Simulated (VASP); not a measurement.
Relaxed, unreconstructed slabs of Ni3Si (L1_2). All values below come from PBE GGA, VASP's PBE PAW potentials (set 64) (plane waves; VASP 6.6.1).

Slab and bulk use different k-meshes, so the surface energy is good to a few per cent at best. The (100) slab ends in a pure Ni layer on one side and a mixed Ni–Si layer on the other, so its surface energy is the mean over these two terminations.

Q: Order the faces (111) [28 atoms], (100) [16 atoms] by surface energy, lowest first.

A: (111) [28 atoms] (1.91 J/m²), (100) [16 atoms] (2.36 J/m²)

Q: And what are their work functions?

A: (111) [28 atoms] 4.98 eV, (100) [16 atoms] 4.91 eV on the Ni-terminated side and 4.31 eV on the mixed Ni–Si side.

Runs of the series that failed, ran out of time, didn't relax or are held back are left out, and each face is given by its thickest slab.

The cell is a thin slab with vacuum, built from Ni3Si (L1_2).
